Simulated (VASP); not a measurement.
VASP ran on this input.

POSCAR:
```
TiC
1
    0.0000000000     2.1650000000     2.1650000000
    2.1650000000     0.0000000000     2.1650000000
    2.1650000000     2.1650000000     0.0000000000
Ti C
1 1
Direct
  0.0000000000   0.0000000000   0.0000000000
  0.5000000000   0.5000000000   0.5000000000
```

**KPOINTS**
```
Automatic mesh
0
Gamma
11 11 11
0 0 0
```

INCAR:
```
SYSTEM = TiC
PREC = Accurate
ENCUT = 520
EDIFF = 1E-6
NELM = 100
ALGO = Normal
LREAL = .FALSE.
LASPH = .TRUE.
ISMEAR = 1
SIGMA = 0.1
LMAXMIX = 4
LWAVE = .FALSE.
LCHARG = .FALSE.
ISIF = 2
METAGGA = R2SCAN
LEPSILON = .TRUE.
```

POTCAR, in this order: Ti_sv C (PBE.64 set). Program: vasp_std.

Question: What happens when VASP runs on this input?

Answer: There is a fault: LEPSILON was set with a meta-GGA. VASP stops with an error: You have switched on METAGGA and linear-response routines. This combination is currently not supported. If you have selected LEPSILON=.TRUE., you can try using LCALCEPS=.TRUE. instead. In all other cases, VASP will stop. SOOO sorry... ----> I REFUSE TO CONTINUE WITH THIS SICK JOB ... BYE!!! <----

File standard output:
```
 POSCAR found type information on POSCAR TiC
 POSCAR found :  2 types and       2 ions
 Reading from existing POTCAR
 Reading from existing POTCAR

 -----------------------------------------------------------------------------
|                                                                             |
|               ----> ADVICE to this user running VASP <----                  |
|                                                                             |
|     You enforced a specific xc type in the INCAR file but a different       |
|     type was found in the POTCAR file.                                      |
|     I HOPE YOU KNOW WHAT YOU ARE DOING!                                     |
|                                                                             |
 -----------------------------------------------------------------------------

 LDA part: xc-table for (None), standard interpolation
 POSCAR, INCAR and KPOINTS ok, starting setup
 WAVECAR not read
 entering main loop
       N       E                     dE             d eps       ncg     rms          rms(c)
DAV:   1     0.113156024457E+03    0.11316E+03   -0.85786E+03  1348   0.163E+03
DAV:   2    -0.232734704570E+02   -0.13643E+03   -0.12948E+03  1396   0.396E+02
DAV:   3    -0.334313966488E+02   -0.10158E+02   -0.96777E+01  1796   0.101E+02
DAV:   4    -0.339153906311E+02   -0.48399E+00   -0.48258E+00  1744   0.209E+01
DAV:   5    -0.339346676197E+02   -0.19277E-01   -0.19274E-01  1824   0.371E+00    0.193E+01
DAV:   6    -0.249333318376E+02    0.90013E+01   -0.25948E+01  1708   0.785E+01    0.525E+00
DAV:   7    -0.248469480808E+02    0.86384E-01   -0.22692E+00  1552   0.191E+01    0.399E+00
DAV:   8    -0.248699817489E+02   -0.23034E-01   -0.30764E-01  1620   0.729E+00    0.114E+00
DAV:   9    -0.248711659013E+02   -0.11842E-02   -0.32686E-02  1952   0.222E+00    0.777E-01
DAV:  10    -0.248683299715E+02    0.28359E-02   -0.17863E-02  1652   0.218E+00    0.106E-01
DAV:  11    -0.248681678421E+02    0.16213E-03   -0.84917E-04  1616   0.459E-01    0.243E-02
DAV:  12    -0.248681793157E+02   -0.11474E-04   -0.46315E-05  1792   0.699E-02    0.108E-02
DAV:  13    -0.248681794342E+02   -0.11846E-06   -0.69665E-06  1468   0.304E-02
   1 F= -.24868179E+02 E0= -.24868202E+02  d E =0.686934E-04

 -----------------------------------------------------------------------------
|                                                                             |
|     EEEEEEE  RRRRRR   RRRRRR   OOOOOOO  RRRRRR      ###     ###     ###     |
|     E        R     R  R     R  O     O  R     R     ###     ###     ###     |
|     E        R     R  R     R  O     O  R     R     ###     ###     ###     |
|     EEEEE    RRRRRR   RRRRRR   O     O  RRRRRR       #       #       #      |
|     E        R   R    R   R    O     O  R   R                               |
|     E        R    R   R    R   O     O  R    R      ###     ###     ###     |
|     EEEEEEE  R     R  R     R  OOOOOOO  R     R     ###     ###     ###     |
|                                                                             |
|     You have switched on METAGGA and linear-response routines. This         |
|     combination is currently not supported. If you have selected            |
|     LEPSILON=.TRUE., you can try using LCALCEPS=.TRUE. instead. In all      |
|     other cases, VASP will stop. SOOO sorry...                              |
|                                                                             |
|       ---->  I REFUSE TO CONTINUE WITH THIS SICK JOB ... BYE!!! <----       |
|                                                                             |
 -----------------------------------------------------------------------------
```

For an insulator, the mend is a GGA with LEPSILON, or finite fields (LCALCEPS) with the meta-GGA. TiC is a metal, so neither gives it a meaningful static dielectric constant: here, leave LEPSILON out. The plain static run on this cell (PBE GGA, plane waves, VASP's PBE PAW potentials (set 64)) converges, and its OSZICAR ends with
```
   1 F= -.18708792E+02 E0= -.18708746E+02  d E =-.137839E-03
```

The compound is TiC in the rock salt structure. The cell was not relaxed at this level.
